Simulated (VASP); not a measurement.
# VNH₂SClF: constrained RPA: how the levels kept from screening move one pair's Coulomb integrals

VNH₂SClF, molecule in box, 7 atoms in the cell. PBE, constrained RPA for the effective Coulomb interaction; PAW potentials N_GW, V_sv_GW, F_GW, S_GW, Cl_GW, H_GW (PBE set).

Room added around the molecule (Å): 8; Target states: HOMO and LUMO; Empty bands asked for: 409; Cutoff of the response function (eV): 80.

## Input

INCAR.step1:
```
ENCUT = 490
PREC = Accurate
ISMEAR = -1
SIGMA = 0.02
LASPH = T
EDIFF = 1E-7
GGA = PE
ALGO = Normal
NELM = 150
LWAVE = T
LCHARG = F
```

INCAR.step2, as INCAR.step1 but for:
```
- NELM = 150
+ NELM = 40
+ NELMIN = 12
+ NBANDS = 429
+ LOPTICS = T
```

INCAR.step3:
```
ENCUT = 490
PREC = Accurate
ISMEAR = -1
SIGMA = 0.02
LASPH = T
GGA = PE
ALGO = CRPA
NBANDS = 432
ENCUTGW = 80
PRECFOCK = Fast
LOCALIZED_BASIS = BLOCH
LWAVE = F
LCHARG = F
NTARGET_STATES = 20 21
```

INCAR.step4, as INCAR.step3 but for:
```
+ NCRPA_BANDS = 20 21
```

INCAR.step5 to INCAR.step6 change the same tag again: NCRPA_BANDS = 19 20 21 22, 18 19 20 21 22 23.

KPOINTS:
```
k-points
0
Gamma
  1 1 1
```

POSCAR:
```
VH2SNClF
1.0
   11.3700000000      0.0000000000      0.0000000000
    0.0000000000     10.9700000000      0.0000000000
    0.0000000000      0.0000000000     10.9100000000
N V F S Cl H
1 1 1 1 1 2
Direct
    0.4028452000      0.5281358200      0.4990925700
    0.5519129300      0.4829124900      0.4708524200
    0.5550703600      0.3646353700      0.3666452800
    0.6150879500      0.4342433900      0.6333547200
    0.6483861000      0.6353646300      0.3984417900
    0.3601803000      0.5334958900      0.5798808400
    0.3516139000      0.5528213300      0.4271860600
```

Commands (each step's output is kept before the next begins):
```
cat potpaw_PBE.64/N_GW/POTCAR potpaw_PBE.64/V_sv_GW/POTCAR potpaw_PBE.64/F_GW/POTCAR potpaw_PBE.64/S_GW/POTCAR potpaw_PBE.64/Cl_GW/POTCAR potpaw_PBE.64/H_GW/POTCAR > POTCAR
cp INCAR.step1 INCAR
mpirun -np 4 vasp_std > vasp.out
cp INCAR.step2 INCAR
mpirun -np 4 vasp_std > vasp.out
cp INCAR.step3 INCAR
mpirun -np 4 vasp_std > vasp.out
rm WFULL*.tmp
cp INCAR.step4 INCAR
mpirun -np 4 vasp_std > vasp.out
rm WFULL*.tmp
cp INCAR.step5 INCAR
mpirun -np 4 vasp_std > vasp.out
rm WFULL*.tmp
cp INCAR.step6 INCAR
mpirun -np 4 vasp_std > vasp.out
```

## Result

- Smallest screened Coulomb mean in the table (eV): 6.43
- Largest (eV): 6.51

The same integrals with different levels kept from screening:

| Transitions left out of the screening | Number of target states | Screened Coulomb mean (eV) | Screened exchange between states (eV) | Bare exchange between states (eV) |
|---|---|---|---|---|
| nothing | 2 | 6.43 | 0.12 | 0.19 |
| HOMO and LUMO (bands 20 to 21) | 2 | 6.44 | 0.13 | 0.19 |
| HOMO-1 to LUMO+1 (bands 19 to 22) | 2 | 6.46 | 0.13 | 0.19 |
| HOMO-2 to LUMO+2 (bands 18 to 23) | 2 | 6.51 | 0.13 | 0.19 |

Target levels:

| Band | Energy (eV) | Occupation |
|---|---|---|
| 20 | -6.45 | 1.00 |
| 21 | -3.73 | 0.00 |

VASP 6.6.1 took 328 s on 4 cores (Intel Xeon 6975P-C (Granite Rapids)), a shared host.
